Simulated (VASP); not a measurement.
All values below come from RPBE GGA, VASP's PBE PAW potentials (set 64) (plane waves; VASP).

VASP ran on this input.

INCAR:
```
! general
SYSTEM  = Rb atom
PREC    = Normal
ENCUT   = 520
LREAL   = .False.
LASPH   = .True.
ISYM    = 0

! electronic loop
EDIFF   = 1E-6
NELM    = 200
ALGO    = All
LMAXMIX = 4

! smearing
ISMEAR  = 0
SIGMA   = 0.01

! functional
GGA     = RP

! spin
ISPIN   = 2
MAGMOM  = 1
NUPDOWN = 1

! output
LWAVE   = .False.
LCHARG  = .False.
LORBIT  = 10
```

### POSCAR
```
Rb atom
1.0
 12.0000000000   0.0000000000   0.0000000000
  0.0000000000  12.5000000000   0.0000000000
  0.0000000000   0.0000000000  13.0000000000
Rb
1
Cart
  0.0000000000   0.0000000000   0.0000000000
```

**KPOINTS**
```
kpoints
0
gamma
 1 1 1
0 0 0
```

POTCAR, in this order: Rb_sv (PBE.64 set). Program: vasp_gam. Read from the step before: WAVECAR.

The run wrote:

### OUTCAR
```
 ion  position               nearest neighbor table
   1  0.000  0.000  0.000-
 Subroutine IBZKPT returns following result:
 Found      1 irreducible k-points:

 Following reciprocal coordinates:
            Coordinates               Weight
  0.000000  0.000000  0.000000      1.000000
   k-points           NKPTS =      1   k-points in BZ     NKDIM =      1   number of bands    NBANDS=      9
   number of dos      NEDOS =    301   number of ions     NIONS =      1
   total plane-waves  NPLWV = 392000
   dimension x,y,z NGX =    70 NGY =   70 NGZ =   80
   dimension x,y,z NGXF=   140 NGYF=  140 NGZF=  160
   ions per type =               1
   PREC   = normal    normal or accurate (medium, high low for compatibility)
   ISTART =      1    job   : 0-new  1-cont  2-samecut
   ICHARG =      0    charge: 1-file 2-atom 10-const
   ISPIN  =      2    spin polarized calculation?
   LNONCOLLINEAR =      F non collinear calculations
   LSORBIT =      F    spin-orbit coupling
   INIWAV =      1    electr: 0-lowe 1-rand  2-diag
   ENCUT  =  520.0 eV  38.22 Ry    6.18 a.u.  22.31 23.24 24.17*2*pi/ulx,y,z
   NELM   =    200;   NELMIN=  2; NELMDL=  0     # of ELM steps
   EDIFF  = 0.1E-05   stopping-criterion for ELM
   LREAL  =      F    real-space projection
   NLSPLINE    = F    spline interpolate recip. space projectors
   LMAXMIX     =    4 max onsite mixed and CHGCAR
   VOSKOWN=      0    Vosko Wilk Nusair interpolation
   EDIFFG = 0.1E-04   stopping-criterion for IOM
   NSW    =      0    number of steps for IOM
   NBLOCK =      1;   KBLOCK =      1    inner block; outer block
   IBRION =     -1    ionic relax: 0-MD 1-quasi-New 2-CG
   NFREE  =      0    steps in history (QN), initial steepest desc. (CG)
   ISIF   =      2    stress and relaxation
   ISYM   =      0    0-nonsym 1-usesym 2-fastsym
   TEIN   =    0.0    initial temperature
   TEBEG  =    0.0;   TEEND  =   0.0 temperature during run
   SMASS  =  -3.00    Nose mass-parameter (am)
   PSTRESS=    0.0 pullay stress
   NELECT =       9.0000    total number of electrons
   EFERMI =   0.00;   METHOD = LEGACY
   ISMEAR =     0;   SIGMA  =   0.01  broadening in eV -4-tet -1-fermi 0-gaus
   IALGO  =     58    algorithm
   LDIAG  =      T    sub-space diagonalisation (order eigenvalues)
   IMIX   =      4    mixing-type and parameters
     AMIX     =   0.40;   BMIX     =  1.00
     AMIX_MAG =   1.60;   BMIX_MAG =  1.00
     AMIN     =   0.10
   GGA     = RP    functional components
   VOSKOWN =     0    Vosko Wilk Nusair interpolation
   LHFCALC =     F    Hartree Fock is set to
   LHFONE  =     F    Hartree Fock one center treatment
   AEXX    =    0.0000 exact exchange contribution
   IVDW    =     0    specifies the selected vdW correction
   LEPSILON=     F    determine dielectric tensor
   LRPA    =     F    only Hartree local field effects (RPA)
  energy-cutoff  :      520.00
  volume of cell :     1950.00
      direct lattice vectors                 reciprocal lattice vectors
    12.000000000  0.000000000  0.000000000     0.083333333  0.000000000  0.000000000
     0.000000000 12.500000000  0.000000000     0.000000000  0.080000000  0.000000000
     0.000000000  0.000000000 13.000000000     0.000000000  0.000000000  0.076923077
 k-point     1 :   0.0000 0.0000 0.0000  plane waves:   26244
 maximum number of plane-waves:     26244
```

### OSZICAR
```
       N       E                     dE             d eps       ncg     rms           ort
SDA:   1    -0.127378333090E+00   -0.12738E+00    0.00000E+00     9   0.873E-02   0.000E+00
CGA:   2    -0.130625001736E+00   -0.32467E-02   -0.32604E-02     9   0.321E-02  -0.788E-04
CGA:   3    -0.131365866858E+00   -0.74087E-03   -0.74047E-03     9   0.101E-02   0.304E-04
CGA:   4    -0.131566571220E+00   -0.20070E-03   -0.20089E-03     9   0.353E-03   0.902E-05
CGA:   5    -0.131670714668E+00   -0.10414E-03   -0.10369E-03     9   0.161E-03   0.605E-05
CGA:   6    -0.131715093110E+00   -0.44378E-04   -0.44132E-04     9   0.630E-04   0.521E-05
CGA:   7    -0.131732695019E+00   -0.17602E-04   -0.17532E-04     9   0.224E-04   0.164E-05
CGA:   8    -0.131740127701E+00   -0.74327E-05   -0.73777E-05     9   0.107E-04   0.609E-06
CGA:   9    -0.131743721047E+00   -0.35933E-05   -0.35188E-05     9   0.449E-05   0.946E-06
CGA:  10    -0.131745152203E+00   -0.14312E-05   -0.14007E-05     9   0.163E-05   0.823E-06
SDA:  11    -0.131745698976E+00   -0.54677E-06   -0.53542E-06     9   0.564E-06   0.473E-06
   1 F= -.13174570E+00 E0= -.13174570E+00  d E =-.120653E-12  mag=     1.0000
```

### OUTCAR
```
------------------------ aborting loop because EDIFF is reached ----------------------------------------
  FORCE on cell =-STRESS in cart. coord.  units (eV):
  Direction    XX          YY          ZZ          XY          YZ          ZX
  --------------------------------------------------------------------------------------
  Total       -0.0756003     -0.0570624     -0.0430832      0.0000000     -0.0000000      0.0000000
  in kB       -0.0621154     -0.0468842     -0.0353984      0.0000000     -0.0000000      0.0000000
  external PRESSURE =      -0.0481327 kB  Pullay stress =       0.0000000 kB
  volume of cell :     1950.00
      direct lattice vectors                 reciprocal lattice vectors
    12.000000000  0.000000000  0.000000000     0.083333333  0.000000000  0.000000000
     0.000000000 12.500000000  0.000000000     0.000000000  0.080000000  0.000000000
     0.000000000  0.000000000 13.000000000     0.000000000  0.000000000  0.076923077
 POSITION                                       TOTAL-FORCE (eV/Angst)
 -----------------------------------------------------------------------------------
      0.00000      0.00000      0.00000        -0.000000     -0.000000      0.000000
 -----------------------------------------------------------------------------------
    total drift:                               -0.000000     -0.000000      0.000000
  FREE ENERGIE OF THE ION-ELECTRON SYSTEM (eV)
  ---------------------------------------------------
  free  energy   TOTEN  =        -0.1317456990 eV

  energy  without entropy=       -0.1317456990  energy(sigma->0) =       -0.13174570

 total charge

# of ion       s       p       d       tot
------------------------------------------
    1        1.973   5.306   0.000   7.279

 magnetization (x)

# of ion       s       p       d       tot
------------------------------------------
    1        0.041  -0.000   0.000   0.041
```
(Selected blocks of OUTCAR.)

The atom is in its ground state, a doublet with one unpaired 5s electron.

The cell is a free atom in a box.
